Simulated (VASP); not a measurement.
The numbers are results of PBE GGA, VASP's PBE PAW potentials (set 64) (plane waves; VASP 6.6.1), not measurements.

The input files of a VASP run:

**KPOINTS**
```
Automatic mesh
0
Gamma
11 11 11
0 0 0
```

### INCAR
```
SYSTEM = SnTe
PREC = Accurate
ENCUT = 500
EDIFF = 1E-6
NELM = 100
ALGO = Normal
LREAL = .FALSE.
LASPH = .TRUE.
ISMEAR = 1
SIGMA = 0.1
GGA = PE
LMAXMIX = 4
LWAVE = .FALSE.
LCHARG = .FALSE.
IBRION = 2
ISIF = 3
NSW = 40
EDIFFG = -0.02
PSTRESS = 200
```

File POSCAR:
```
SnTe
1.0
  0.0000000000   2.9268328647   2.9268328647
  2.9268328647   0.0000000000   2.9268328647
  2.9268328647   2.9268328647   0.0000000000
Sn Te
1 1
Cartesian
  5.8536657294   2.9268328647   2.9268328647
  2.9268328647   2.9268328647   2.9268328647
```

POTCAR, in this order: Sn_d Te (PBE.64 set). Program: vasp_std.

Output of the run:

**OSZICAR**
```
       N       E                     dE             d eps       ncg     rms          rms(c)
DAV:   1     0.124072069440E+03    0.12407E+03   -0.97426E+03  1568   0.173E+03
DAV:   2     0.320437778491E+01   -0.12087E+03   -0.11805E+03  1676   0.383E+02
DAV:   3    -0.657621685639E+01   -0.97806E+01   -0.96798E+01  2042   0.958E+01
DAV:   4    -0.680512512118E+01   -0.22891E+00   -0.22862E+00  1850   0.162E+01
DAV:   5    -0.681443327484E+01   -0.93082E-02   -0.93080E-02  2244   0.309E+00    0.812E+00
DAV:   6    -0.679534481812E+01    0.19088E-01   -0.31503E-02  2068   0.168E+00    0.499E+00
DAV:   7    -0.679366735173E+01    0.16775E-02   -0.24482E-02  1948   0.121E+00    0.253E-01
DAV:   8    -0.679306606518E+01    0.60129E-03   -0.39226E-03  2028   0.634E-01    0.178E-01
DAV:   9    -0.679315443040E+01   -0.88365E-04   -0.27410E-04  1916   0.153E-01    0.100E-01
DAV:  10    -0.679315681012E+01   -0.23797E-05   -0.70487E-06  2076   0.350E-02    0.335E-02
DAV:  11    -0.679315844812E+01   -0.16380E-05   -0.66051E-06  1724   0.192E-02    0.389E-02
DAV:  12    -0.679315787058E+01    0.57755E-06   -0.11544E-06  1312   0.921E-03
   1 F= -.53360693E+00 E0= -.53345740E+00  d E =-.533607E+00
```

### OUTCAR
```
------------------------ aborting loop because EDIFF is reached ----------------------------------------
  FORCE on cell =-STRESS in cart. coord.  units (eV):
  Direction    XX          YY          ZZ          XY          YZ          ZX
  --------------------------------------------------------------------------------------
  Total        6.2540746      6.2540746      6.2540746     -0.0000000     -0.0000000     -0.0000000
  in kB      199.8250234    199.8250234    199.8250234     -0.0000000     -0.0000000     -0.0000000
  external PRESSURE =      -0.1749766 kB  Pullay stress =     200.0000000 kB
  volume of cell :       50.14
      direct lattice vectors                 reciprocal lattice vectors
     0.000000000  2.926832865  2.926832865    -0.170833123  0.170833123  0.170833123
     2.926832865  0.000000000  2.926832865     0.170833123 -0.170833123  0.170833123
     2.926832865  2.926832865  0.000000000     0.170833123  0.170833123 -0.170833123
 POSITION                                       TOTAL-FORCE (eV/Angst)
 -----------------------------------------------------------------------------------
      0.00000      0.00000      0.00000        -0.000000      0.000000     -0.000000
      2.92683      2.92683      2.92683         0.000000     -0.000000      0.000000
 -----------------------------------------------------------------------------------
    total drift:                               -0.000000      0.000000      0.000000
  FREE ENERGIE OF THE ION-ELECTRON SYSTEM (eV)
  ---------------------------------------------------
  free  energy   TOTEN  =        -6.7931578706 eV

  energy  without entropy=       -6.7927092701  energy(sigma->0) =       -6.79300834
  enthalpy is  TOTEN    =        -0.5336069334 eV   P V=        6.2595509372

 reached required accuracy - stopping structural energy minimisation
```
(Selected blocks of OUTCAR.)

The compound is SnTe in the rock salt structure, which distorts at low temperature. It was relaxed first under an external pressure of 20 GPa. Real SnTe has left the rock salt structure at this pressure; here symmetry holds the cell in it.
